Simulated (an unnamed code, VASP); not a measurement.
## Zn (0001) in two plane-wave programs

Aim: how closely do two programs agree when they are given the same cell, functional and k mesh? The cell is taken from a series of runs on this material, whose earlier steps may have relaxed, scaled, displaced or heated it; both programs get it as it stands.

Method: plane waves, with VASP 6.6.1 beside it; LDA, PBEsol and RPBE, in the unnamed code.

### 1. The structure

The cell holds 7 atoms: 7 Zn. Its edges and angles: a = 2.660 Å, b = 2.660 Å, c = 32.811 Å, α = 90.0°, β = 90.0°, γ = 60.0°. Vacuum lies along c.

### 2. The unnamed code: single point, LDA

The unnamed code runs on its default PAW (the set named soft_2) files.

With cell and atoms fixed, the geometry can't cause a difference; cores, projectors, grids and the points listed under the comparison can.

input.yaml reads:

```yaml
crystal:
  lattice:
    - [2.66, 0.0, 0.0]
    - [1.33, 2.3036275741, 0.0]
    - [0.0, 0.0, 32.81088]
  atoms:
    - { symbol: Zn, position: [0.0, 0.0, 0.2742992568] }
    - { symbol: Zn, position: [0.6666666667, 0.6666666667, 0.3495328379] }
    - { symbol: Zn, position: [0.0, 0.0, 0.4247664189] }
    - { symbol: Zn, position: [0.6666666667, 0.6666666667, 0.5] }
    - { symbol: Zn, position: [0.0, 0.0, 0.5752335811] }
    - { symbol: Zn, position: [0.6666666667, 0.6666666667, 0.6504671621] }
    - { symbol: Zn, position: [0.0, 0.0, 0.7257007432] }
kpoints:
  mp_grid: { grid: [18, 18, 1] }
hamiltonian:
  xc: lda
scf:
  occupations: { method: fermi_dirac, width: 0.1 }
  convergence: { dr2_threshold: 1.0e-09 }
efield:
  axis: 3
  dipole_correction: true
  ramp_position: 0.97
  ramp_width: 0.06
output:
  write_potential: true
  write_density: true
  volumetric_format: npy
```

Command:

```console
dft run input.yaml --threads 4 --pin off --max-ram 6144MiB --backend cpu --events-out ev --progress --plain --runs-dir out
```

Numbers of over 12 decimals in the logs are rounded to 6 here.

Log:

```text
Engine: dft, aarch64-unknown-linux-gnu
Pseudopotentials: kind: paw
Pseudopotential: Zn, paw, valence charge 12, recommended cutoff 420 eV (normal), Zn.paw
Functional definition: SPW92
  exchange = slater_x
  correlation = pw_c
Crystal: 7 atoms, lattice volume = 201.054 Å³
Basis set: ecut = 420 eV, 3991 PW (Γ)
Bands: 51, of which v1, the nominal top of the filled ones, is band 42 counted from 1 (41 counted from 0)
Symmetry: 6 space group operations
k-points: 37 of 324 (time reversal used)
Non-local potential: Zn, projectors of the file, l = 0: 2, l = 1: 2, l = 2: 3, l = 3: 1
PAW form: soft (Blöchl's): semilocal exchange-correlation on the pseudo side does not see the compensation charge
PAW frozen core: Zn, regenerated for the run's functional, and the local potential with it (the file was generated under x = pbe(κ = 0.804, μ = 0.219515), c = pbe(β = 0.066725))
PAW one-centre angular grid: Zn, 590 points (default); XC on 64 Gauss nodes
Initial density: superposition of atomic densities (neutral atoms: chi_scale 0, normalization atom), corrected by the library's trained network
Initial wavefunctions: pseudopotential atomic-orbital guess
Functional: x = slater, c = lda
SCF iter   1: F=—  HF=-22723.057250 eV  |F-HF|=—  |Δ(HF+E_count)|=         —  Δρ=4.23e-3  dr2=4.27e-1  ethr=1.77e-3  p=-0.000 e·Å  D=-1.07e-14 V/Å  ΔV_dip=0.00 eV  dr2_dipole=1.36e-7  V_vac-E_F(+/−)=4.53/4.53 eV  ⟨swp⟩=15.0  Hψ=11831  notcnv=0  defer=20
efield: sawtooth ramp at fractional position 0.9700 (set: `efield.ramp_position`, or a place that a band, a saddle search or an elastic batch's reference lends), width 0.0600; the density the first Hamiltonian is built on has a dipole p = -0.000 e·Å; the dipole correction subtracts the counter field D = -1.07e-14 V/Å, which shifts the + side's vacuum level by +0.00 eV against the − side's; the planar-averaged density in the ramp window peaks in size at 2.0e-5 e/Å³
preconditioner: auto → LDOS  [metal: Δε(μ)=0.032 eV  Ē_g=10.594 eV  σ=0.100 eV  W_gap=0.08  n_scr=24 (ndim 8)  ℏωp=24.0 eV  f_vac=0.447  D(μ)=1.27/eV (n_scr^D=10)  β→1.0]
SCF iter   2: F=—  HF=-22723.060259 eV  |F-HF|=—  |Δ(HF+E_count)|=   3.01e-3  Δρ=4.19e-3  dr2=8.60e-2  ethr=5.08e-4  p=-0.000 e·Å  D=-1.10e-5 V/Å  ΔV_dip=0.00 eV  dr2_dipole=1.59e-7  V_vac-E_F(+/−)=4.43/4.43 eV  ⟨swp⟩=3.2  Hψ=3897  notcnv=0  defer=37
SCF iter   3: F=—  HF=-22723.045322 eV  |F-HF|=—  |Δ(HF+E_count)|=   1.49e-2  Δρ=1.36e-3  dr2=8.37e-3  ethr=1.02e-4  p=-0.000 e·Å  D=-1.44e-6 V/Å  ΔV_dip=0.00 eV  dr2_dipole=7.34e-8  V_vac-E_F(+/−)=4.42/4.42 eV  ⟨swp⟩=2.0  Hψ=3635  notcnv=0  defer=37
SCF iter   4: F=—  HF=-22723.044312 eV  |F-HF|=—  |Δ(HF+E_count)|=   1.01e-3  Δρ=1.94e-4  dr2=1.05e-4  ethr=9.97e-6  p=0.000 e·Å  D=6.82e-7 V/Å  ΔV_dip=-0.00 eV  dr2_dipole=4.20e-9  V_vac-E_F(+/−)=4.44/4.44 eV  ⟨swp⟩=2.4  Hψ=3417  notcnv=0  defer=37
SCF iter   5: F=—  HF=-22723.044320 eV  |F-HF|=—  |Δ(HF+E_count)|=   8.63e-6  Δρ=1.31e-4  dr2=1.88e-5  ethr=1.25e-7  p=0.000 e·Å  D=1.11e-6 V/Å  ΔV_dip=-0.00 eV  dr2_dipole=2.41e-13  V_vac-E_F(+/−)=4.45/4.45 eV  ⟨swp⟩=2.7  Hψ=4153  notcnv=0  defer=37
SCF iter   6: F=—  HF=-22723.044325 eV  |F-HF|=—  |Δ(HF+E_count)|=   4.82e-6  Δρ=2.28e-5  dr2=6.00e-7  ethr=2.24e-8  p=0.000 e·Å  D=4.62e-7 V/Å  ΔV_dip=-0.00 eV  dr2_dipole=3.33e-10  V_vac-E_F(+/−)=4.45/4.45 eV  ⟨swp⟩=2.0  Hψ=3244  notcnv=0  defer=37
SCF iter   7: F=—  HF=-22723.044318 eV  |F-HF|=—  |Δ(HF+E_count)|=   7.30e-6  Δρ=1.32e-5  dr2=2.30e-7  ethr=7.15e-10  p=0.000 e·Å  D=1.37e-7 V/Å  ΔV_dip=-0.00 eV  dr2_dipole=2.37e-12  V_vac-E_F(+/−)=4.45/4.45 eV  ⟨swp⟩=2.5  Hψ=3907  notcnv=0  defer=33
SCF iter   8: F=—  HF=-22723.044318 eV  |F-HF|=—  |Δ(HF+E_count)|=   7.65e-8  Δρ=1.92e-6  dr2=5.13e-9  ethr=2.73e-10  p=0.000 e·Å  D=8.02e-8 V/Å  ΔV_dip=-0.00 eV  dr2_dipole=7.93e-12  V_vac-E_F(+/−)=4.45/4.45 eV  ⟨swp⟩=2.0  Hψ=3342  notcnv=0  defer=33
SCF iter   9: F=-22723.044318 eV  HF=-22723.044318 eV  |F-HF|=2.11e-10  |Δ(HF+E_count)|=   2.04e-8  Δρ=5.07e-7  dr2=7.53e-10  ethr=1.19e-12  p=0.000 e·Å  D=1.43e-8 V/Å  ΔV_dip=-0.00 eV  dr2_dipole=5.74e-17  V_vac-E_F(+/−)=4.45/4.45 eV  ⟨swp⟩=11.5  Hψ=7848  notcnv=0
SCF 1 converged in 9 iterations: F = -22723.044318 eV  dr2 = 7.53e-10
  greatest PAW one-centre occupation: 0.983 electrons in one spin orbital (limit 2), on the Zn atom at site 0 (counted from 0), in its partial waves of l = 2
WARN: The output density's exchange-correlation potential varies sharply where the density is thin. Do not read a vacuum level from v_tot or v_xc, or from such a field of the output density. On a cell that repeats whose density bears no net charge and no dipole along the vacuum's axis use v_es (v_loc + v_h of the components); under efield.dipole_correction with no amplitude use v_es + v_field, which holds any externa [...]
SCF converged after 9 iterations
Free energy (F): -22723.044318 eV
Harris-Foulkes:  -22723.044318 eV  (|F-HF|=2.11e-10)
Internal energy: -22723.002087 eV  (E = F + TS)
E sigma→0 (E₀):  -22723.023202 eV
Entropy (-TS):   -0.042231 eV (-6.033 meV/atom)
Fermi energy:    3.519457 eV
Dipole field:    D = 0.000000 V/Å  (p = 0.000000 e·Å, saw-weighted, corrected)
Work function:   Φ+ = 4.4471 eV   Φ− = 4.4471 eV
Levels:          The Fermi level and band energies are counted from a zero that moves with the ramp; work functions are not
--- Per-component energies (eV) ---
  E_band       = -286.781697
  E_kinetic    = 918.895176
  E_local      = -140732.416218  (includes V_loc(G=0)·N_el)
  E_nonlocal   = 4293.810563
  E_hartree    = 69181.230223
  E_xc         = -950.442003
  E_vxc        = -376.565466  (∫ρ·V_xc dr)
  E_paw        = -12273.595696  (= ΣΔE_a)
  E_vpaw       = -2752.967896  (= ΣTr[D̂ρ^β])
  E_aug_tail   = -0.002588  (compensation charges beyond the density's cutoff)
  E_efield     = 0.000000  (sawtooth field / dipole correction)
  E_vefield    = 0.000000  (∫n·V_field dr)
  E_ewald      = 56828.618467
  E_core_change = 10.899989  (= ΣΔE_core)
  E_smearing   = -0.042231  (= −TS)
  E_closure    = 0.000000  (closes the sum)
  Σ components = -22723.044318   (vs F -22723.044318, Δ=0.00e0)
--- Band table (eV; the first three rows and the last of 37) ---
  k-point 0: bands = [... 38 lower, -3.4434, -3.1985, -2.0657, -0.5732, 0.7126, 2.6241, 4.5077, 6.2917, ... 5 higher]
  k-point 1: bands = [... 38 lower, -3.4457, -3.0722, -1.9703, -0.5027, 0.8365, 2.7176, 4.5956, 6.3762, ... 5 higher]
  k-point 2: bands = [... 38 lower, -3.4072, -2.8067, -1.7090, -0.2937, 1.1969, 2.9983, 4.8588, 6.6296, ... 5 higher]
  k-point 36: bands = [... 38 lower, 3.9107, 3.9686, 4.2458, 4.2821, 4.6439, 4.8354, 4.8998, 5.5774, ... 5 higher]
```

Run time: 35 s. Hardware: 4 threads of Arm Neoverse N1, shared host.

### 3. VASP: single point, LDA

The same cell, functional (in two slightly different forms), mesh and smearing now go to VASP, with its own data sets.

Lines of VASP's logs that name or quote its potential files are left out.

INCAR reads:

```
SYSTEM = Zn
PREC = Accurate
ENCUT = 400
EDIFF = 1E-06
NELM = 120
ISMEAR = -1
SIGMA = 0.1
LREAL = .FALSE.
ALGO = Normal
GGA = PW92
NBANDS = 52
LORBIT = 11
LWAVE = .FALSE.
LCHARG = .FALSE.
ISIF = 2
LDIPOL = .TRUE.
IDIPOL = 3
DIPOL = 0.5 0.5 0.5
LVHAR = .TRUE.
LASPH = .TRUE.
GGA_COMPAT = .FALSE.
NELMDL = -8
KPAR = 2
```

POSCAR reads:

```
Zn
1.0
    2.6600000000      0.0000000000      0.0000000000
    1.3300000000      2.3036275741      0.0000000000
    0.0000000000      0.0000000000     32.8108800000
Zn
7
Direct
    0.0000000000      0.0000000000      0.2742992568
    0.6666666667      0.6666666667      0.3495328379
    0.0000000000      0.0000000000      0.4247664189
    0.6666666667      0.6666666667      0.5000000000
    0.0000000000      0.0000000000      0.5752335811
    0.6666666667      0.6666666667      0.6504671621
    0.0000000000      0.0000000000      0.7257007432
```

KPOINTS reads:

```
Automatic mesh
0
Gamma
18 18 1
0 0 0
```

The projector-augmented-wave data sets are Zn (LDA family, release 64).

Command:

```console
mpirun -np 2 vasp_std
```

Log:

```text
[banner, memory and clock lines left out]
running    2 mpi-ranks, on    1 nodes
 distrk:  each k-point on    1 cores,    2 groups
 distr:  one band on    1 cores,    1 groups

 POSCAR found type information on POSCAR Zn
 POSCAR found :  1 types and       7 ions
|                                                                             |
|               ----> ADVICE to this user running VASP <----                  |
|                                                                             |
|     You enforced a specific xc type in the INCAR file but a different       |
|     [... a line on the potential file left out ...]
|     I HOPE YOU KNOW WHAT YOU ARE DOING!                                     |
|                                                                             |

 LDA part: xc-table for (Slater(with rela. corr.)+PW92), standard interpolation
 POSCAR, INCAR and KPOINTS ok, starting setup
 FFT: planning ... GRIDC
 FFT: planning ... GRID_SOFT
 FFT: planning ... GRID
 WAVECAR not read
 entering main loop
       N       E                     dE             d eps       ncg     rms          rms(c)
DAV:   1     0.546114395103E+03    0.54611E+03   -0.35893E+04  3888   0.178E+03
DAV:   2     0.421502533036E+02   -0.50396E+03   -0.48974E+03  3856   0.409E+02
DAV:   3    -0.119962848741E+02   -0.54147E+02   -0.53533E+02  4132   0.149E+02
DAV:   4    -0.132414923391E+02   -0.12452E+01   -0.12422E+01  4196   0.248E+01
DAV:   5    -0.132501114654E+02   -0.86191E-02   -0.86159E-02  4248   0.165E+00
DAV:   6    -0.132502641332E+02   -0.15267E-03   -0.15266E-03  4284   0.208E-01
DAV:   7    -0.132502675687E+02   -0.34355E-05   -0.34354E-05  4264   0.281E-02
DAV:   8    -0.132502676849E+02   -0.11622E-06   -0.11616E-06  2900   0.468E-03    0.720E+00
DAV:   9    -0.124609200115E+02    0.78935E+00   -0.39113E+00  4380   0.260E+01    0.540E+00
DAV:  10    -0.124214535727E+02    0.39466E-01   -0.39879E-01  4348   0.143E+01    0.312E+00
DAV:  11    -0.125057386693E+02   -0.84285E-01   -0.11278E+00  4488   0.370E+01    0.139E+00
DAV:  12    -0.123906872376E+02    0.11505E+00   -0.11501E+00  4776   0.187E+01    0.320E-01
DAV:  13    -0.123829907852E+02    0.76965E-02   -0.81004E-02  5028   0.529E+00    0.256E-01
DAV:  14    -0.123861457193E+02   -0.31549E-02   -0.36244E-02  4080   0.160E+00    0.167E-01
[...]
DAV:  19    -0.123858485310E+02   -0.15375E-04   -0.31559E-05  4028   0.106E-01    0.364E-02
DAV:  20    -0.123858548818E+02   -0.63509E-05   -0.14004E-05  4016   0.778E-02    0.256E-02
DAV:  21    -0.123858712047E+02   -0.16323E-04   -0.55054E-05  4116   0.199E-01    0.616E-03
DAV:  22    -0.123858832303E+02   -0.12026E-04   -0.13177E-05  3992   0.284E-02    0.709E-03
DAV:  23    -0.123858911757E+02   -0.79453E-05   -0.23435E-06  2572   0.389E-02    0.353E-03
DAV:  24    -0.123858974277E+02   -0.62520E-05   -0.13767E-06  2416   0.152E-02    0.190E-03
DAV:  25    -0.123859002485E+02   -0.28208E-05   -0.89052E-07  2416   0.188E-02    0.292E-03
DAV:  26    -0.123859010994E+02   -0.85088E-06   -0.68930E-08  2348   0.530E-03
   1 F= -.12385901E+02 E0= -.12364708E+02  d E =-.423871E-01
```

Hardware: 2 MPI ranks of Intel Xeon Platinum 8488C (Sapphire Rapids), shared host.

OUTCAR, selected parts (step 3):

```text
ion  position               nearest neighbor table
   1  0.000  0.000  0.274-   2 2.91   2 2.91   2 2.91
   2  0.667  0.667  0.350-   3 2.91   3 2.91   3 2.91   1 2.91   1 2.91   1 2.91
   3  0.000  0.000  0.425-   2 2.91   2 2.91   2 2.91   4 2.91   4 2.91   4 2.91
   4  0.667  0.667  0.500-   3 2.91   5 2.91   3 2.91   5 2.91   3 2.91   5 2.91
   5  0.000  0.000  0.575-   6 2.91   6 2.91   6 2.91   4 2.91   4 2.91   4 2.91
   6  0.667  0.667  0.650-   5 2.91   5 2.91   5 2.91   7 2.91   7 2.91   7 2.91
   7  0.000  0.000  0.726-   6 2.91   6 2.91   6 2.91

  LATTYP: Found a hexagonal cell.
 ALAT       =     2.6600000000
 C/A-ratio  =    12.3349172931

 Subroutine GETGRP returns: Found 12 space group operations
 (whereof 12 operations were pure point group operations)

The static configuration has the point symmetry D_3h.

 Found     37 irreducible k-points:

   k-points           NKPTS =     37   k-points in BZ     NKDIM =     37   number of bands    NBANDS=     52

   dimension x,y,z NGX =    18 NGY =   18 NGZ =  216
   dimension x,y,z NGXF=    36 NGYF=   36 NGZF=  432

   ENCUT  =  400.0 eV  29.40 Ry    5.42 a.u.   4.34  4.34 53.51*2*pi/ulx,y,z

   NELECT =      84.0000    total number of electrons

 k-points in reciprocal lattice and weights: Automatic mesh
   0.00000000  0.00000000  0.00000000       0.003
   0.05555556 -0.00000000  0.00000000       0.019
   0.11111111 -0.00000000  0.00000000       0.019
   0.16666667  0.00000000  0.00000000       0.019
   0.22222222  0.00000000  0.00000000       0.019
   0.27777778  0.00000000  0.00000000       0.019
   0.33333333  0.00000000  0.00000000       0.019
   0.38888889  0.00000000  0.00000000       0.019
   0.44444444  0.00000000  0.00000000       0.019
[...]
-0.38888889  0.27777778  0.00000000       0.037
  -0.33333333  0.33333333  0.00000000       0.006

 dipolmoment           0.000000      0.000000     -0.000000 electrons x Angstroem

 average (electrostatic) potential at core
       1 -41.3101       2 -41.4886       3 -41.5587       4 -41.5394       5 -41.5587
       6 -41.4886       7 -41.3101

 E-fermi :  -0.5895

 k-point     1 :       0.0000    0.0000    0.0000
  band No.  band energies     occupation
    ...
     40      -7.3201      2.00000
     41      -6.1796      2.00000
     42      -4.6832      2.00000
     43      -3.3965      2.00000
     44      -1.4849      1.99974
     45       0.3999      0.00010
     46       2.1835      0.00000
     47       3.3581      0.00000
     48       3.7378      0.00000
     49       4.5882      0.00000
    ...

 k-point     2 :       0.0556   -0.0000    0.0000
  band No.  band energies     occupation
    ...
     40      -7.1966      2.00000
     41      -6.0845      2.00000
     42      -4.6125      2.00000
     43      -3.2730      2.00000
     44      -1.3914      1.99934
     45       0.4879      0.00004
     46       2.2683      0.00000
     47       3.4445      0.00000
     48       3.8256      0.00000
     49       4.6761      0.00000
    ...

 k-point     3 :       0.1111   -0.0000    0.0000
  band No.  band energies     occupation
    ...
     40      -6.9303      2.00000
     41      -5.8231      2.00000
     42      -4.4028      2.00000
     43      -2.9141      2.00000
     44      -1.1107      1.98916
     45       0.7514      0.00000
     46       2.5222      0.00000
     47       3.7032      0.00000
     48       4.0888      0.00000
     49       4.9392      0.00000
    ...

  Total       -7.7582566     -7.7582566     -3.5014904      0.0000000      0.0000000      0.0000000
  in kB      -61.8248312    -61.8248312    -27.9030541      0.0000000      0.0000000      0.0000000
  external PRESSURE =     -50.5175721 kB  Pullay stress =       0.0000000 kB

  energy-cutoff  :      400.00
  volume of cell :      201.05
      direct lattice vectors                 reciprocal lattice vectors
     2.660000000  0.000000000  0.000000000     0.375939850 -0.217048973  0.000000000
     1.330000000  2.303627574  0.000000000     0.000000000  0.434097947  0.000000000
     0.000000000  0.000000000 32.810880000     0.000000000  0.000000000  0.030477695

 POSITION                                       TOTAL-FORCE (eV/Angst)
 -----------------------------------------------------------------------------------
      0.00000      0.00000      9.00000         0.000000      0.000000      0.202028
      2.66000      1.53575     11.46848         0.000000      0.000000      0.031681
      0.00000      0.00000     13.93696        -0.000000      0.000000     -0.042289
      2.66000      1.53575     16.40544        -0.000000     -0.000000      0.000000
      0.00000      0.00000     18.87392        -0.000000      0.000000      0.042289
      2.66000      1.53575     21.34240         0.000000     -0.000000     -0.031681
      0.00000      0.00000     23.81088         0.000000      0.000000     -0.202028
 -----------------------------------------------------------------------------------
    total drift:                               -0.000000     -0.000000      0.000000

  FREE ENERGIE OF THE ION-ELECTRON SYSTEM (eV)
  ---------------------------------------------------
  free  energy   TOTEN  =       -12.3859010994 eV

  energy  without entropy=      -12.3435139719  energy(sigma->0) =      -12.36470754

 vacuum level on the upper side and lower side of the slab         3.858         3.858

 total charge
# of ion       s       p       d       tot
------------------------------------------
    1        0.615   0.408   9.717  10.739
    2        0.611   0.450   9.720  10.781
    3        0.607   0.450   9.722  10.778
    4        0.608   0.449   9.722  10.779
    5        0.607   0.450   9.722  10.778
    6        0.611   0.450   9.720  10.781
    7        0.615   0.408   9.717  10.739
--------------------------------------------------
tot          4.272   3.064  68.040  75.376

[... 3 further parts left out ...]
```

### 4. Comparison

Known differences besides the potentials themselves: the cutoff is 420 eV in the unnamed code and 400 eV in VASP; VASP's log shows a relativistic correction to its local exchange, the unnamed code's none. Total energies have different zeros and are not compared.

Both answers:

```tsv
quantity	unnamed code	VASP	difference
work function, lower of the two faces (eV)	4.45	4.45	0.00
work function, higher of the two faces (eV)	4.45	4.45	0.00
```

Where the cell holds vacuum, a pressure given here is an average over it and none of the material.

(Continued in part 2 of 2.)

[Lines on the potential files, build, host, timing and source positions are cut from VASP's logs without a mark.]

[Logs are printed without paths, hosts, clocks, repeated set-up lines and the standing remarks that a program may print on its own settings, such as how far it seeks lower states.]

[Hosts, paths, dates, database ids (printed as entryN), source tags and the programs' standing remarks are cut or masked in the printed files.]

[VASP runs that did not converge can be left out without a line of their own.]
